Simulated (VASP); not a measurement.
# FeSb (P1) in VASP: a series of runs

Runs on FeSb. Level: PBE. Tasks: single point.

Program: VASP 6.6.1. These are calculated values, not measurements. Logs are shortened: lines on timing, memory, paths and dates and some standing lists are left out, and cuts for length are marked.

### 1 The cell of the first run

The typed cell holds 8 atoms: a = 5.436 Å, b = 5.406 Å, c = 5.415 Å, α = 90.00°, β = 90.00°, γ = 90.00°.

### 2 Single point, PBE, collinear spin, antiferromagnetic start

Input file INCAR:

```
ALGO     = Normal         # electronic algorithm
EDIFF    = 1E-6           # SCF threshold, eV
ENCUT    = 600            # plane-wave cutoff, eV
GGA      = PE             # functional
GGA_COMPAT= F            
ISIF     = 2              # what is computed and relaxed
ISMEAR   = -1             # smearing method
ISPIN    = 2              # spin polarisation
LASPH    = T              # aspherical terms in the spheres
LCHARG   = T              # write CHGCAR
LELF     = T              # ELF
LMAXMIX  = 4              # l up to which the mixer works
LORBIT   = 11             # projections on sites
LREAL    = F              # projectors in reciprocal space
LVHAR    = T            
LWAVE    = F              # write WAVECAR
MAGMOM   = 4 -4 4 -4 0 0 0 0 # initial moments
NBANDS   = 40             # bands
NELM     = 200            # most SCF steps
PREC     = Accurate       # precision mode
SIGMA    = 0.1            # smearing width, eV
```

Input file KPOINTS:

```
k-points
0
Gamma
  1 1 1
```

Input file POSCAR:

```
FeSb
1.0
    5.4355980000      0.0000000000      0.0000000000
    0.0000000000      5.4059840000      0.0000000000
    0.0000000000      0.0000000000      5.4149000000
Fe Sb
4 4
Direct
    0.0092665700      0.0241362400      0.0140477200
    0.0089546500      0.5242904600      0.5133517800
    0.5073914000      0.0237079200      0.5158753900
    0.5149411200      0.5217910600      0.0189995500
    0.5082497000      0.5176495600      0.5137578700
    0.5131579200      0.0192793200      0.0176028200
    0.0074836900      0.5191058600      0.0187643800
    0.0129719900      0.0190160500      0.5210617900
```

Potentials or basis: VASP PAW PBE potentials, release 64 (Fe, Sb).

On the command line:

```
$ cat potpaw_PBE.64/Fe/POTCAR potpaw_PBE.64/Sb/POTCAR > POTCAR
$ mpirun -np 1 vasp_gam > vasp.out
```

OUTCAR:

```text
EDIFF = 1E-6
   ENCUT = 600
   GGA = PE
   ISIF = 2
   ISMEAR = -1
   ISPIN = 2
   LASPH = T
   LORBIT = 11
   LREAL = F
   NELM = 200
   PREC = Accurate

 ion  position               nearest neighbor table
   1  0.009  0.024  0.014-   8 2.67   7 2.68   6 2.70   7 2.73   6 2.74   8 2.75
   2  0.009  0.524  0.513-   8 2.67   7 2.68   5 2.71   5 2.72   8 2.73   7 2.74
   3  0.507  0.024  0.516-   5 2.67   8 2.69   6 2.70   6 2.72   5 2.74   8 2.75
   4  0.515  0.522  0.019-   7 2.68   5 2.68   6 2.69   6 2.72   5 2.74   7 2.76
   5  0.508  0.518  0.514-   3 2.67   4 2.68   2 2.71   2 2.72   3 2.74   4 2.74
   6  0.513  0.019  0.018-   4 2.69   1 2.70   3 2.70   4 2.72   3 2.72   1 2.74
   7  0.007  0.519  0.019-   1 2.68   4 2.68   2 2.68   1 2.73   2 2.74   4 2.76
   8  0.013  0.019  0.521-   1 2.67   2 2.67   3 2.69   2 2.73   1 2.75   3 2.75

  LATTYP: Found a simple orthorhombic cell.
 ALAT       =     5.4059840000
 B/A-ratio  =     1.0016492835
 C/A-ratio  =     1.0054780036

  Lattice vectors:

 A1 = (   0.0000000000,   5.4059840000,   0.0000000000)
 A2 = (   0.0000000000,   0.0000000000,   5.4149000000)
 A3 = (   5.4355980000,   0.0000000000,   0.0000000000)

Analysis of symmetry for initial positions (statically):
=====================================================================
 Subroutine PRICEL returns:
 Original cell was already a primitive cell.

 Routine SETGRP: Setting up the symmetry group for a
 simple orthorhombic supercell.

 Subroutine GETGRP returns: Found  1 space group operations
 (whereof  1 operations were pure point group operations)
 out of a pool of  8 trial point group operations.

The static configuration has the point symmetry C_1 .

Analysis of symmetry for dynamics (positions and initial velocities):
=====================================================================
 Subroutine PRICEL returns:
 Original cell was already a primitive cell.

 Routine SETGRP: Setting up the symmetry group for a
 simple orthorhombic supercell.

 Subroutine GETGRP returns: Found  1 space group operations
 (whereof  1 operations were pure point group operations)
 out of a pool of  8 trial point group operations.

The dynamic configuration has the point symmetry C_1 .

Analysis of structural, dynamic, and magnetic symmetry:
=====================================================================
 Subroutine PRICEL returns:
 Original cell was already a primitive cell.

 Routine SETGRP: Setting up the symmetry group for a
 simple orthorhombic supercell.

 Subroutine GETGRP returns: Found  1 space group operations
 (whereof  1 operations were pure point group operations)
 out of a pool of  8 trial point group operations.

The overall configuration has the point symmetry C_1 .

 Subroutine INISYM returns: Found  1 space group operations
 (whereof  1 operations are pure point group operations),
 and found     1 'primitive' translations

----------------------------------------------------------------------------------------

                                     Primitive cell

  volume of cell :     159.1155

  direct lattice vectors                    reciprocal lattice vectors
     5.435598000  0.000000000  0.000000000     0.183972398  0.000000000  0.000000000
     0.000000000  5.405984000  0.000000000     0.000000000  0.184980200  0.000000000
     0.000000000  0.000000000  5.414900000     0.000000000  0.000000000  0.184675617

  length of vectors
     5.435598000  5.405984000  5.414900000     0.183972398  0.184980200  0.184675617

  position of ions in fractional coordinates (direct lattice)
     0.009266570  0.024136240  0.014047720
     0.008954650  0.524290460  0.513351780
     0.507391400  0.023707920  0.515875390
     0.514941120  0.521791060  0.018999550
     0.508249700  0.517649560  0.513757870
     0.513157920  0.019279320  0.017602820
     0.007483690  0.519105860  0.018764380
     0.012971990  0.019016050  0.521061790

  ion indices of the primitive-cell ions
   primitive index   ion index
                 1           1
                 2           2
                 3           3
                 4           4
                 5           5
                 6           6
                 7           7
                 8           8

----------------------------------------------------------------------------------------

 KPOINTS: k-points

Automatic generation of k-mesh.
 Grid dimensions read from file:
 generate k-points for:    1    1    1

 Generating k-lattice:

  Cartesian coordinates                     Fractional coordinates (reciprocal lattice)
     0.183972398  0.000000000  0.000000000     1.000000000  0.000000000  0.000000000
     0.000000000  0.184980200  0.000000000     0.000000000  1.000000000  0.000000000
     0.000000000  0.000000000  0.184675617     0.000000000  0.000000000  1.000000000

  Length of vectors
     0.183972398  0.184980200  0.184675617

  Shift w.r.t. Gamma in fractional coordinates (k-lattice)
     0.000000000  0.000000000  0.000000000

 Subroutine IBZKPT returns following result:
 ===========================================

 Found      1 irreducible k-points:

 Following reciprocal coordinates:
            Coordinates               Weight
  0.000000  0.000000  0.000000      1.000000
   k-points           NKPTS =      1   k-points in BZ     NKDIM =      1   number of bands    NBANDS=     40
   number of dos      NEDOS =    301   number of ions     NIONS =      8
   total plane-waves  NPLWV = 110592
   dimension x,y,z NGX =    48 NGY =   48 NGZ =   48
   dimension x,y,z NGXF=    96 NGYF=   96 NGZF=   96
   ions per type =               4   4
   NGX,Y,Z   is equivalent  to a cutoff of  14.68, 14.76, 14.74 a.u.
   NGXF,Y,Z  is equivalent  to a cutoff of  29.36, 29.52, 29.47 a.u.
 SYSTEM =  unknown system
   PREC   = accura    normal or accurate (medium, high low for compatibility)
   ISTART =      0    job   : 0-new  1-cont  2-samecut
   ICHARG =      2    charge: 1-file 2-atom 10-const
   ISPIN  =      2    spin polarized calculation?
   LNONCOLLINEAR =      F non collinear calculations
   LSORBIT =      F    spin-orbit coupling
   LASPH  =      T    aspherical Exc in radial PAW
   ENCUT  =  600.0 eV  44.10 Ry    6.64 a.u.  10.86 10.80 10.81*2*pi/ulx,y,z
   NELM   =    200;   NELMIN=  2; NELMDL= -5     # of ELM steps
   EDIFF  = 0.1E-05   stopping-criterion for ELM
   LREAL  =      F    real-space projection
   EDIFFG = 0.1E-04   stopping-criterion for IOM
   NSW    =      0    number of steps for IOM
   IBRION =     -1    ionic relax: 0-MD 1-quasi-New 2-CG
   NFREE  =      0    steps in history (QN), initial steepest desc. (CG)
   ISIF   =      2    stress and relaxation
   ISYM   =      2    0-nonsym 1-usesym 2-fastsym
   POTIM  = 0.5000    time-step for ionic-motion
   TEBEG  =    0.0;   TEEND  =   0.0 temperature during run
   PSTRESS=    0.0 pullay stress
   NELECT =      52.0000    total number of electrons
   NUPDOWN=      -1.0000    fix difference up-down
   EMIN   =  10.00;   EMAX   =-10.00  energy-range for DOS
   EFERMI =   0.00;   METHOD = LEGACY
   ISMEAR =    -1;   SIGMA  =   0.10  broadening in eV -4-tet -1-fermi 0-gaus
   EFERMI_NEDOS =   21; number of points for ismear=-14 and -15
   IALGO  =     38    algorithm
   IMIX   =      4    mixing-type and parameters
     AMIX     =   0.40;   BMIX     =  1.00
     AMIX_MAG =   1.60;   BMIX_MAG =  1.00
  volume/ion in A,a.u.               =      19.89       134.22
  Fermi-wavevector in a.u.,A,eV,Ry     =   1.127643  2.130937 17.300890  1.271580
  Thomas-Fermi vector in A             =   2.264330
   LORBIT       =     11    0 simple, 1 ext, 2 COOP (PROOUT), +10 PAW based schemes
   GGA     = PE    functional components
   LHFCALC =     F    Hartree Fock is set to
   AEXX    =    0.0000 exact exchange contribution
   IVDW    =     0    specifies the selected vdW correction
   LEPSILON=     F    determine dielectric tensor
   LRPA    =     F    only Hartree local field effects (RPA)
 spin polarized calculation
  energy-cutoff  :      600.00
  volume of cell :      159.12
 maximum number of plane-waves:      2663
 NGX is ok and might be reduce to    42
   NGX = 21   NGY = 21   NGZ = 21

 number of electron      52.0000001 magnetization       0.0035628

 number of electron      52.0000001 magnetization      -0.0062510

 Free energy of the ion-electron system (eV)
  ---------------------------------------------------
  ext. energy  EPLUGINS =         0.00000000
  ---------------------------------------------------
  free energy    TOTEN  =       -34.85560347 eV

  energy without entropy =      -34.25355857  energy(sigma->0) =      -34.55458102

 E-fermi :   6.3434     XC(G=0): -10.9136

 val. band max:        6.2078823557   @ k =   0.0000   0.0000   0.0000
 cond. band min:       6.4231163962   @ k =   0.0000   0.0000   0.0000
 fundamental gap:      0.2152340404
 Fermi energy:         6.3433933905

 spin component 1

 k-point     1 :       0.0000    0.0000    0.0000
  band No.  band energies     occupation
      1      -4.4924      1.00000
      2      -1.7361      1.00000
      3      -1.6507      1.00000
      4      -1.6188      1.00000
      5       2.5069      1.00000
      6       2.5227      1.00000
[... 30 lines left out ...]
     37       9.1540      0.00000
     38       9.1881      0.00000
 Fermi energy:         6.3433933905

 spin component 2

 k-point     1 :       0.0000    0.0000    0.0000
  band No.  band energies     occupation
      1      -4.4935      1.00000
      2      -1.7356      1.00000
      3      -1.6515      1.00000
      4      -1.6220      1.00000
      5       2.5073      1.00000
      6       2.5215      1.00000
[... 30 lines left out ...]
     37       9.1609      0.00000
     38       9.1859      0.00000
 [bands above 38 left out]

------------------------ aborting loop because EDIFF is reached ----------------------------------------

  FORCE on cell =-STRESS in cart. coord.  units (eV):
  Direction    XX          YY          ZZ          XY          YZ          ZX
  --------------------------------------------------------------------------------------
  -------------------------------------------------------------------------------------
  Total        7.4354900     10.1566866      8.2543557      0.0688643      0.1403647      0.0613674
  in kB       74.8699684    102.2704360     83.1153490      0.6934135      1.4133701      0.6179246
  external PRESSURE =      86.7519178 kB  Pullay stress =       0.0000000 kB

 VOLUME and BASIS-vectors are now :
 -----------------------------------------------------------------------------
  energy-cutoff  :      600.00
  volume of cell :      159.12
      direct lattice vectors                 reciprocal lattice vectors
     5.435598000  0.000000000  0.000000000     0.183972398  0.000000000  0.000000000
     0.000000000  5.405984000  0.000000000     0.000000000  0.184980200  0.000000000
     0.000000000  0.000000000  5.414900000     0.000000000  0.000000000  0.184675617

 POSITION                                       TOTAL-FORCE (eV/Angst)
 -----------------------------------------------------------------------------------
      0.05037      0.13048      0.07607         0.068195      0.020130     -0.063916
      0.04867      2.83431      2.77975        -0.192662      0.118822     -0.185433
      2.75798      0.12816      2.79341        -0.038064     -0.022014      0.083671
      2.79901      2.82079      0.10288         0.154627     -0.128131      0.155292
      2.76264      2.79841      2.78195        -0.091405     -0.006087     -0.035556
      2.78932      0.10422      0.09532        -0.024443     -0.003496     -0.091365
      0.04068      2.80628      0.10161         0.001884      0.037798     -0.016150
      0.07051      0.10280      2.82150         0.121868     -0.017020      0.153456
 -----------------------------------------------------------------------------------
    total drift:                               -0.000475      0.000111      0.000194

  FREE ENERGIE OF THE ION-ELECTRON SYSTEM (eV)
  ---------------------------------------------------
  free  energy   TOTEN  =       -34.8556034666 eV

  energy  without entropy=      -34.2535585727  energy(sigma->0) =      -34.55458102

 total charge

# of ion       s       p       d       tot
------------------------------------------
    1        0.129   0.602   6.027   6.757
    2        0.128   0.602   6.027   6.756
    3        0.128   0.602   6.026   6.757
    4        0.129   0.602   6.027   6.757
    5        1.066   1.380   0.047   2.493
    6        1.066   1.379   0.047   2.493
    7        1.066   1.381   0.047   2.494
    8        1.066   1.380   0.047   2.494
--------------------------------------------------
tot          4.778   7.927  24.296  37.002

 magnetization (x)

# of ion       s       p       d       tot
------------------------------------------
    1        0.005   0.052   3.159   3.215
    2       -0.005  -0.053  -3.160  -3.217
    3        0.005   0.052   3.161   3.217
    4       -0.005  -0.052  -3.158  -3.215
    5       -0.007  -0.008   0.001  -0.015
    6        0.007   0.006  -0.001   0.013
    7       -0.007  -0.008   0.001  -0.015
    8        0.007   0.007  -0.001   0.014
--------------------------------------------------
tot         -0.000  -0.004   0.001  -0.003
```

Wall time 6.7 min (1 thread of AMD EPYC 7R13, shared host); peak memory 0.37 GiB.

What came out:

```yaml
Free_energy: -34.8556 eV
Pressure: 8.7 GPa
Largest_force: 0.293 eV/Å
Band_gap_on_the_k_mesh: 0.22 eV
Net_moment: -0.01 μB per cell
Site_moments: Fe +3.21, -3.22, +3.22, -3.21; Sb -0.01, +0.01 μB
Valence_electrons_inside_the_program's_atomic_spheres: Fe 6.76; Sb 2.49
```

Forces in eV/Å, atoms in the order of the input:
```
Fe   0.068  0.020 -0.064
Fe  -0.193  0.119 -0.185
Fe  -0.038 -0.022  0.084
Fe   0.155 -0.128  0.155
Sb  -0.091 -0.006 -0.036
Sb  -0.024 -0.003 -0.091
Sb   0.002  0.038 -0.016
Sb   0.122 -0.017  0.153
```

Caveat: the k points lie up to 1.16 Å⁻¹ apart; spin-orbit coupling is left out, which moves the levels of the heavy elements. A k mesh can miss the band edges.

(Continued in part 2 of 2.)
